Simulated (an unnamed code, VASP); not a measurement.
# Cross-check of TeMoS (1T MoSTe monolayer) between VASP and the unnamed code

Wanted: the spread between two codes on one cell, functional and k mesh. Of the first pair: The structure shown is the end of the unnamed-code relaxation below.

Main program and level: unnamed code; plane waves, with VASP 6.6.1 beside it; PBE.

### 1. The starting structure

The cell holds 3 atoms: 1 Mo, 1 S and 1 Te. Its edges and angles: a = 3.327 Å, b = 3.327 Å, c = 16.150 Å, α = 90.0°, β = 90.0°, γ = 120.0°. As first built, before any earlier steps moved the atoms or strained the cell (in the runner's words): own sheet built from covalent radii; start for a relaxation. Vacuum lies along c.

As a file:

```cif
data_structure
_symmetry_space_group_name_H-M 'P 1'
_symmetry_Int_Tables_number 1
_cell_length_a 3.3270
_cell_length_b 3.3270
_cell_length_c 16.1500
_cell_angle_alpha 90.000
_cell_angle_beta 90.000
_cell_angle_gamma 120.000
_cell_volume 154.82
loop_
_atom_site_label
_atom_site_type_symbol
_atom_site_fract_x
_atom_site_fract_y
_atom_site_fract_z
_atom_site_occupancy
Mo1 Mo 0.00000 0.00000 0.51146 1
S2 S 0.33333 0.66667 0.60186 1
Te3 Te 0.66667 0.33333 0.38668 1
```

### 2. The unnamed code: relaxation, PBE

The unnamed code runs on its default PAW (the set named soft_2) files.

This run makes the geometry at which the two programs are then compared.

Input file input.yaml:

```yaml
crystal:
  lattice:
    - [3.3258304737, 0.0, 0.0]
    - [-1.6629152368, 2.8802536789, 0.0]
    - [0.0, 0.0, 16.15]
  atoms:
    - { symbol: Mo, position: [0.0, 0.0, 0.5115182882] }
    - { symbol: S, position: [0.3333333333, 0.6666666667, 0.601650096] }
    - { symbol: Te, position: [0.6666666667, 0.3333333333, 0.3868316258] }
kpoints:
  mp_grid: { grid: [8, 8, 1] }
scf:
  occupations: { method: fermi_dirac, width: 0.05 }
  max_iter: 100
hamiltonian:
  xc: pbe
relax:
  adjacent_minimum: "off"
  f_tol: 0.01
  max_steps: 60
  cell: { fix: [c, alpha, beta] }
```

On the command line:

```sh
> dft run input.yaml --threads 4 --pin off --max-ram 10240MiB --backend cpu --events-out ev --progress --plain --runs-dir out
```

Numbers of over 12 decimals in the logs are rounded to 6 here.

What it wrote:

```text
Engine: dft, aarch64-unknown-linux-gnu
Pseudopotentials: kind: paw
Pseudopotential: Mo, paw, valence charge 14, recommended cutoff 420 eV (normal), Mo.paw
Pseudopotential: S, paw, valence charge 6, recommended cutoff 420 eV (normal), S.paw
Pseudopotential: Te, paw, valence charge 16, recommended cutoff 420 eV (normal), Te.paw
Functional definition: PBE
  parameter kappa = 0.804
  parameter beta = 0.066725
  exchange = pbe_x(kappa = kappa, mu = beta*pi^2/3)
  correlation = pbe_c(beta = beta)
Crystal: 3 atoms, lattice volume = 154.705 Å³
Basis set: ecut = 420 eV, 3077 PW (Γ), exchange–correlation on 48×48×216 points (8 copies of the dense FFT grid, shifted against one another)
Bands: 22, of which v1, the nominal top of the filled ones, is band 18 counted from 1 (17 counted from 0)
Symmetry: 6 space group operations
Space group: P3m1 (ITA 156), of the structure as read, at distance tolerance 5.4e-5 Å
k-points: 10 of 64 (time reversal used)
Non-local potential: Mo, projectors of the file, l = 0: 3, l = 1: 2, l = 2: 2, l = 3: 1
Non-local potential: S, projectors of the file, l = 0: 2, l = 1: 2, l = 2: 2
Non-local potential: Te, projectors of the file, l = 0: 2, l = 1: 2, l = 2: 2, l = 3: 2
PAW form: soft (Blöchl's): semilocal exchange-correlation on the pseudo side does not see the compensation charge
PAW one-centre angular grid: Mo, 590 points (default); XC on 64 Gauss nodes
PAW one-centre angular grid: S, 110 points (default); XC on 64 Gauss nodes
PAW one-centre angular grid: Te, 590 points (default); XC on 64 Gauss nodes
Initial density: superposition of atomic densities (neutral atoms: chi_scale 0, normalization atom), corrected by the library's trained network
Initial wavefunctions: pseudopotential atomic-orbital guess
Functional: x = pbe(κ = 0.804, μ = 0.219515), c = pbe(β = 0.066725)
SCF iter   1: F=—  HF=-12839.096147 eV  |F-HF|=—  |Δ(HF+E_count)|=         —  Δρ=2.39e-3  dr2=1.54e-2  ethr=1.77e-3  ⟨swp⟩=9.4  Hψ=1260  notcnv=0
preconditioner: auto → none  [insulator: Δε(μ)=0.438 eV  Ē_g=7.238 eV  σ=0.050 eV  W_gap=0.98  n_scr=10 (ndim 8)  ℏωp=12.7 eV  f_vac=0.564  D(μ)=0.10/eV (n_scr^D=0)  ε∞_Penn≈4.1]
SCF iter   2: F=—  HF=-12839.111325 eV  |F-HF|=—  |Δ(HF+E_count)|=   1.52e-2  Δρ=2.98e-3  dr2=1.57e-1  ethr=4.27e-5  ⟨swp⟩=3.7  Hψ=586  notcnv=0
SCF iter   3: F=—  HF=-12839.099863 eV  |F-HF|=—  |Δ(HF+E_count)|=   1.15e-2  Δρ=1.65e-3  dr2=2.87e-2  ethr=4.27e-5  ⟨swp⟩=2.9  Hψ=393  notcnv=0
SCF iter   4: F=—  HF=-12839.098471 eV  |F-HF|=—  |Δ(HF+E_count)|=   1.39e-3  Δρ=8.99e-4  dr2=4.62e-3  ethr=4.27e-5  ⟨swp⟩=1.5  Hψ=296  notcnv=0
SCF iter   5: F=—  HF=-12839.098094 eV  |F-HF|=—  |Δ(HF+E_count)|=   3.77e-4  Δρ=3.41e-4  dr2=1.18e-4  ethr=1.28e-5  ⟨swp⟩=2.0  Hψ=258  notcnv=0
SCF iter   6: F=—  HF=-12839.098237 eV  |F-HF|=—  |Δ(HF+E_count)|=   1.43e-4  Δρ=1.37e-4  dr2=1.53e-5  ethr=3.26e-7  ⟨swp⟩=2.0  Hψ=305  notcnv=0
SCF iter   7: F=—  HF=-12839.098270 eV  |F-HF|=—  |Δ(HF+E_count)|=   3.26e-5  Δρ=2.46e-5  dr2=7.53e-7  ethr=4.25e-8  ⟨swp⟩=2.0  Hψ=313  notcnv=0
SCF iter   8: F=-12839.098271 eV  HF=-12839.098271 eV  |F-HF|=8.70e-8  |Δ(HF+E_count)|=   9.86e-7  Δρ=7.05e-6  dr2=5.60e-8  ethr=2.78e-10  ⟨swp⟩=3.2  Hψ=1057  notcnv=0
SCF 1 converged in 8 iterations: F = -12839.098271 eV  dr2 = 5.60e-8
  greatest PAW one-centre occupation: 0.998 electrons in one spin orbital (limit 2), on the Mo atom at site 0 (counted from 0), in its partial waves of l = 0
relax step   1: F+E_penalty+E_count = -12839.09827103 eV  Δ(F+E_penalty+E_count) = +0.000e0 eV  max|allowed force component| = 6.839e-2 eV/Å  Δτ_max = 0.0000 Å  P = +0.119 GPa  Ω = 154.705 Å³  fix = [c, alpha, beta]  reactions: c +0.145 GPa  (8 SCF iters, dr2 threshold 1.00e-7 eV, accepted)
[...]
relax step   2: F+E_penalty+E_count = -12839.09834880 eV  Δ(F+E_penalty+E_count) = -7.777e-5 eV  max|allowed force component| = 4.689e-2 eV/Å  Δτ_max = 0.0059 Å  P = -0.080 GPa  Ω = 154.825 Å³  energy of the carried Pulay correction = -8.205e-6 eV  fix = [c, alpha, beta]  reactions: c -0.128 GPa  (6 SCF iters, dr2 threshold 2.92e-7 eV, accepted)
[...]
relax step   3: F+E_penalty+E_count = -12839.09847130 eV  Δ(F+E_penalty+E_count) = -1.225e-4 eV  max|allowed force component| = 8.432e-3 eV/Å  Δτ_max = 0.0034 Å  P = -0.002 GPa  Ω = 154.818 Å³  energy of the carried Pulay correction = -7.720e-6 eV  fix = [c, alpha, beta]  reactions: c -0.009 GPa  (6 SCF iters, dr2 threshold 1.37e-7 eV, accepted)
[...]
relax step   4: F+E_penalty+E_count = -12839.09847577 eV  Δ(F+E_penalty+E_count) = -4.468e-6 eV  max|allowed force component| = 8.403e-3 eV/Å  Δτ_max = 0.0000 Å  P = -0.002 GPa  Ω = 154.818 Å³  fix = [c, alpha, beta]  reactions: c -0.009 GPa  stress off target by 1.54e-3 GPa on what of the cell is left free  SCF on the basis re-selected at this cell (its energy is not comparable with the rows above)  (7 SCF iters)
basis re-selected at this cell: Δ(F+E_penalty+E_count) = -4.468e-6 eV, ΔP = -0.000 GPa vs the last step (what re-selecting the basis moved, of the pressure what is left beyond the Pulay correction that the steps carried, after the strain that the cell walked since its last selection, with what the two solves' SCF thresholds leave and, on support functions, any second-order correction that the steps lacked; it is no m [...]
SCF converged after 7 iterations
Free energy (F): -12839.098476 eV
Harris-Foulkes:  -12839.098476 eV  (|F-HF|=1.46e-11)
Internal energy: -12839.097050 eV  (E = F + TS)
E sigma→0 (E₀):  -12839.097763 eV
Entropy (-TS):   -0.001426 eV (-0.475 meV/atom)
Fermi energy:    2.272594 eV
--- Per-component energies (eV) ---
  E_band       = -721.882463
  E_kinetic    = 728.708012
  E_local      = -18124.383831  (includes V_loc(G=0)·N_el)
  E_nonlocal   = -138.523650
  E_hartree    = 8880.961545
  E_xc         = -404.802228
  E_vxc        = -420.500861  (∫ρ·V_xc dr)
  E_paw        = -8464.157081  (= ΣΔE_a)
  E_vpaw       = -529.104653  (= ΣTr[D̂ρ^β])
  E_aug_tail   = -0.000157  (compensation charges beyond the density's cutoff)
  E_ewald      = 4683.100340
  E_smearing   = -0.001426  (= −TS)
  E_closure    = 0.000000  (closes the sum)
  Σ components = -12839.098476   (vs F -12839.098476, Δ=0.00e0)
--- Forces (eV/Å), atoms counted from 1 ---
  atom   1  Mo     0.00000000     0.00000000    -0.00840227
  atom   2  S     -0.00000000     0.00000000     0.00434407
  atom   3  Te     0.00000000    -0.00000000     0.00405890
  max |Σ_I F_I| component: 6.97e-7 eV/Å
--- Stress (GPa, compression-positive) ---
        0.001544       0.000000      -0.000000
        0.000000       0.001544       0.000000
        0.000000       0.000000      -0.008930
  P = ⅓ Tr σ = -0.0019 GPa (-0.019 kbar)
--- Relaxed structure (3 steps of the walk, 3 accepted, 1 SCFs on fresh bases) ---
  F+E_penalty+E_count = -12839.09847577 eV   max|allowed force component| = 8.403e-3 eV/Å   (the final SCF, on the basis selected at the relaxed cell)
  cell:  # Å, volume = 154.8180 Å³
    - [3.327049, -2.8878148530562035e-11, 0]
    - [-1.663524, 2.881309, 0]
    - [0, 0, 16.15]
  atoms:
    - { symbol: Mo, position: [0, 0, 0.511464] }
    - { symbol: S, position: [0.333333, 0.666667, 0.601859] }
    - { symbol: Te, position: [0.666667, 0.333333, 0.386676] }
```

Elapsed: 3 s, on 4 threads of Arm Neoverse V2, shared host; peak memory 0.42 GiB.

In the SCF lines HF is the Harris–Foulkes energy and dr2 the Hartree energy of the density residual, in eV; the loop may stop once dr2 is under the threshold and the program's other checks hold. Hψ counts applications of the Hamiltonian.

### 3. VASP: single point, PBE, cell relaxed in part, pair 1

The same cell, functional, mesh and smearing now go to VASP, with its own data sets.

Lines of VASP's logs that name or quote its potential files are left out.

Input file INCAR:

```
SYSTEM = TeMoS
PREC = Accurate
ENCUT = 500
EDIFF = 1E-06
NELM = 120
ISMEAR = -1
SIGMA = 0.05
LREAL = .FALSE.
ALGO = Normal
GGA = PE
NBANDS = 19
LASPH = .TRUE.
LORBIT = 11
LWAVE = .FALSE.
LCHARG = .FALSE.
ISIF = 2
GGA_COMPAT = .FALSE.
EFERMI = MIDGAP
```

Input file POSCAR:

```
TeMoS
1.0
    3.3270488254      0.0000000000      0.0000000000
   -1.6635244127      2.8813088025      0.0000000000
    0.0000000000      0.0000000000     16.1500000000
Mo S Te
1 1 1
Direct
    0.0000000000      0.0000000000      0.5114642016
    0.3333333333      0.6666666667      0.6018593853
    0.6666666667      0.3333333333      0.3866764231
```

Input file KPOINTS:

```
Automatic mesh
0
Gamma
8 8 1
0 0 0
```

The projector-augmented-wave data sets are Mo_sv, S and Te (PBE family, release 64).

On the command line:

```sh
> mpirun -np 1 vasp_std
```

What it wrote:

```text
[banner, memory and clock lines left out]
running    1 mpi-ranks, on    1 nodes
 distrk:  each k-point on    1 cores,    1 groups
 distr:  one band on    1 cores,    1 groups

 POSCAR found type information on POSCAR MoS Te
 POSCAR found :  3 types and       3 ions
 LDA part: xc-table for (Slater+PW92), standard interpolation
 POSCAR, INCAR and KPOINTS ok, starting setup
 FFT: planning ... GRIDC
 FFT: planning ... GRID_SOFT
 FFT: planning ... GRID
 WAVECAR not read
 entering main loop
       N       E                     dE             d eps       ncg     rms          rms(c)
DAV:   1     0.134175232582E+03    0.13418E+03   -0.13405E+04   508   0.107E+03
DAV:   2    -0.118654014164E+02   -0.14604E+03   -0.14376E+03   499   0.234E+02
DAV:   3    -0.202698344036E+02   -0.84044E+01   -0.83428E+01   522   0.488E+01
DAV:   4    -0.204302281649E+02   -0.16039E+00   -0.15989E+00   551   0.676E+00
DAV:   5    -0.204321975492E+02   -0.19694E-02   -0.19684E-02   513   0.672E-01    0.183E+01
DAV:   6    -0.195524765685E+02    0.87972E+00   -0.79642E+00   437   0.169E+01    0.794E+00
DAV:   7    -0.195318222735E+02    0.20654E-01   -0.59058E+00   415   0.115E+01    0.491E+00
DAV:   8    -0.192784220882E+02    0.25340E+00   -0.22703E+00   410   0.710E+00    0.169E+00
DAV:   9    -0.192672761109E+02    0.11146E-01   -0.84216E-02   438   0.159E+00    0.684E-01
DAV:  10    -0.192653912670E+02    0.18848E-02   -0.77618E-03   481   0.619E-01    0.480E-01
DAV:  11    -0.192646581662E+02    0.73310E-03   -0.12025E-03   508   0.197E-01    0.142E-01
DAV:  12    -0.192645457077E+02    0.11246E-03   -0.11005E-03   451   0.134E-01    0.911E-02
DAV:  13    -0.192643835243E+02    0.16218E-03   -0.34548E-04   460   0.991E-02    0.324E-02
DAV:  14    -0.192643663454E+02    0.17179E-04   -0.34624E-05   509   0.381E-02    0.225E-02
DAV:  15    -0.192644091608E+02   -0.42815E-04   -0.14586E-05   433   0.204E-02    0.158E-02
DAV:  16    -0.192644537690E+02   -0.44608E-04   -0.49231E-05   428   0.240E-02    0.151E-02
DAV:  17    -0.192644840724E+02   -0.30303E-04   -0.10749E-06   417   0.479E-03    0.961E-03
DAV:  18    -0.192645522111E+02   -0.68139E-04   -0.42981E-06   440   0.986E-03    0.105E-02
DAV:  19    -0.192645790970E+02   -0.26886E-04   -0.80956E-07   401   0.339E-03    0.423E-03
DAV:  20    -0.192645876442E+02   -0.85473E-05   -0.27510E-07   363   0.191E-03    0.162E-03
DAV:  21    -0.192645903330E+02   -0.26888E-05   -0.99670E-08   309   0.103E-03    0.317E-04
DAV:  22    -0.192645910318E+02   -0.69877E-06   -0.40139E-08   296   0.633E-04
   1 F= -.19264591E+02 E0= -.19263883E+02  d E =-.141663E-02
```

OUTCAR, selected parts (step 3):

```text
ion  position               nearest neighbor table
   1  0.000  0.000  0.511-   2 2.41   2 2.41   2 2.41   3 2.78   3 2.78   3 2.78
   2  0.333  0.667  0.602-   1 2.41   1 2.41   1 2.41
   3  0.667  0.333  0.387-   1 2.78   1 2.78   1 2.78

  LATTYP: Found a hexagonal cell.
 ALAT       =     3.3270488254
 C/A-ratio  =     4.8541517866

 Subroutine GETGRP returns: Found  6 space group operations
 (whereof  6 operations were pure point group operations)

The static configuration has the point symmetry C_3v.

 Found     10 irreducible k-points:

   k-points           NKPTS =     10   k-points in BZ     NKDIM =     10   number of bands    NBANDS=     19

   dimension x,y,z NGX =    24 NGY =   24 NGZ =  120
   dimension x,y,z NGXF=    48 NGYF=   48 NGZF=  240

   ENCUT  =  500.0 eV  36.75 Ry    6.06 a.u.   6.07  6.07 29.45*2*pi/ulx,y,z

   NELECT =      26.0000    total number of electrons

 k-points in reciprocal lattice and weights: Automatic mesh
   0.00000000  0.00000000  0.00000000       0.016
   0.12500000  0.00000000  0.00000000       0.094
   0.25000000  0.00000000  0.00000000       0.094
   0.37500000  0.00000000  0.00000000       0.094
   0.50000000  0.00000000  0.00000000       0.047
   0.12500000  0.12500000  0.00000000       0.094
   0.25000000  0.12500000  0.00000000       0.188
   0.37500000  0.12500000  0.00000000       0.188
   0.25000000  0.25000000  0.00000000       0.094
   0.37500000  0.25000000  0.00000000       0.094

 average (electrostatic) potential at core
       1 -81.4890       2 -91.2477       3 -94.3583

 E-fermi :   0.6417

 k-point     1 :       0.0000    0.0000    0.0000
  band No.  band energies     occupation
    ...
      9      -2.6860      2.00000
     10      -2.6860      2.00000
     11       0.0106      1.99999
     12       0.0106      1.99999
     13       0.2221      1.99955
     14       1.8885      0.00000
     15       1.8885      0.00000
     16       4.1382      0.00000
     17       4.4509      0.00000
     18       4.4509      0.00000
    ...

 k-point     2 :       0.1250    0.0000    0.0000
  band No.  band energies     occupation
    ...
      9      -2.6151      2.00000
     10      -2.1151      2.00000
     11      -0.7017      2.00000
     12      -0.2275      2.00000
     13       0.1235      1.99994
     14       1.6057      0.00000
     15       2.0549      0.00000
     16       3.3610      0.00000
     17       4.1392      0.00000
     18       4.4616      0.00000
    ...

 k-point     3 :       0.2500    0.0000    0.0000
  band No.  band energies     occupation
    ...
      9      -2.8050      2.00000
     10      -2.5914      2.00000
     11      -1.8032      2.00000
     12      -0.3635      2.00000
     13      -0.2997      2.00000
     14       1.0859      0.00028
     15       1.9776      0.00000
     16       3.1715      0.00000
     17       3.9011      0.00000
     18       5.3125      0.00000
    ...

  Total       -0.0227298     -0.0227298     -0.0117302     -0.0000000      0.0000000      0.0000000
  in kB       -0.2352258     -0.2352258     -0.1213929     -0.0000000      0.0000000      0.0000000
  external PRESSURE =      -0.1972815 kB  Pullay stress =       0.0000000 kB

  energy-cutoff  :      500.00
  volume of cell :      154.82
      direct lattice vectors                 reciprocal lattice vectors
     3.327048825  0.000000000  0.000000000     0.300566674  0.173532250  0.000000000
    -1.663524413  2.881308802  0.000000000     0.000000000  0.347064500  0.000000000
     0.000000000  0.000000000 16.150000000     0.000000000  0.000000000  0.061919505

 POSITION                                       TOTAL-FORCE (eV/Angst)
 -----------------------------------------------------------------------------------
      0.00000      0.00000      8.26015        -0.000000      0.000000      0.004167
     -0.00000      1.92087      9.72003         0.000000     -0.000000      0.000216
      1.66352      0.96044      6.24482        -0.000000      0.000000     -0.004383
 -----------------------------------------------------------------------------------
    total drift:                                0.000000      0.000000      0.000488

  FREE ENERGIE OF THE ION-ELECTRON SYSTEM (eV)
  ---------------------------------------------------
  free  energy   TOTEN  =       -19.2645910318 eV

  energy  without entropy=      -19.2631744052  energy(sigma->0) =      -19.26388272

 total charge
# of ion       s       p       d       tot
------------------------------------------
    1        2.266   6.168   3.920  12.354
    2        1.358   2.328   0.000   3.686
    3        1.396   1.931   0.069   3.396
--------------------------------------------------
tot          5.020  10.427   3.989  19.435

[... 3 further parts left out ...]
```

### 4. Differences

Known differences besides the potentials themselves: the data sets hold 36 valence electrons in the unnamed code (on its default PAW (the set named soft_2) files) and 26 in VASP; the cutoff is 420 eV in the unnamed code and 500 eV in VASP; the unnamed code's pressure holds a Pulay correction, VASP's none. Total energies have different zeros and are not compared.

Compared:

```csv
quantity,unnamed code,VASP,difference
pressure (GPa),0.00,-0.02,+0.02
gap on the k mesh (eV),0.438,0.439,-0.001
```

The largest component of a force difference here is 13 meV/Å. A gap on the mesh is an upper bound, since the band edges may lie between its points. Where the cell holds vacuum, a pressure given here is an average over it and none of the material.

### 5. The unnamed code: relaxation, PBE

The two programs are compared at the cell with which this relaxation starts, whose forces are those of its first step.

The structure compared here is the start of the unnamed-code relaxation; VASP solves that cell, so the two are compared at the walk's first step.

Input file input.yaml:

```yaml
crystal:
  lattice:
    - [3.77986, 0.0, 0.0]
    - [-1.88993, 3.273455, 0.0]
    - [0.0, 0.0, 16.15]
  atoms:
    - { symbol: Mo, position: [0.0, 0.0, 0.51145255] }
    - { symbol: S, position: [0.33333333, 0.66666667, 0.59170969] }
    - { symbol: Te, position: [0.66666667, 0.33333333, 0.39683777] }
kpoints:
  mp_grid: { grid: [5, 5, 1] }
scf:
  occupations: { method: fermi_dirac, width: 0.05 }
  max_iter: 100
hamiltonian:
  xc: pbe
relax:
  adjacent_minimum: "off"
  f_tol: 0.05
  max_steps: 40
  cell: { fix: [c, alpha, beta] }
```

On the command line:

```sh
> dft run input.yaml --threads 4 --pin off --max-ram 10240MiB --backend cpu --events-out ev --progress --plain --runs-dir out
```

What it wrote:

```text
[...]
Crystal: 3 atoms, lattice volume = 199.827 Å³
Basis set: ecut = 420 eV, 3905 PW (Γ), exchange–correlation on 54×54×216 points (8 copies of the dense FFT grid, shifted against one another)
Bands: 22, of which v1, the nominal top of the filled ones, is band 18 counted from 1 (17 counted from 0)
Symmetry: 6 space group operations
[...]
k-points: 5 of 25 (time reversal used)
[...]
0.000000      -0.000000       0.047331
  P = ⅓ Tr σ = 0.0292 GPa (0.292 kbar)
--- Relaxed structure (6 steps of the walk, 5 accepted, 1 SCFs on fresh bases) ---
[...]
cell:  # Å, volume = 154.7047 Å³
    - [3.325830, -3.3604944881511394e-17, 0]
    - [-1.662915, 2.880254, 0]
    - [0, 0, 16.15]
  atoms:
    - { symbol: Mo, position: [0, 0, 0.511518] }
    - { symbol: S, position: [0.333333, 0.666667, 0.601650] }
    - { symbol: Te, position: [0.666667, 0.333333, 0.386832] }
[key lines of the parts left out:]
SCF converged after 8 iterations
Free energy (F): -12839.148760 eV
Fermi energy:    2.275272 eV
```

Elapsed: 4.5 s, on 4 threads of Arm Neoverse V2, shared host; peak memory 0.45 GiB.

[end of part 1 of 2]

[Lines on the potential files, build, host, timing and source positions are cut from VASP's logs without a mark.]

[Logs are printed without paths, hosts, clocks, repeated set-up lines and the standing remarks that a program may print on its own settings, such as how far it seeks lower states.]

[Hosts, paths, dates, database ids (printed as entryN), source tags and the programs' standing remarks are cut or masked in the printed files.]

[VASP runs that did not converge can be left out without a line of their own.]
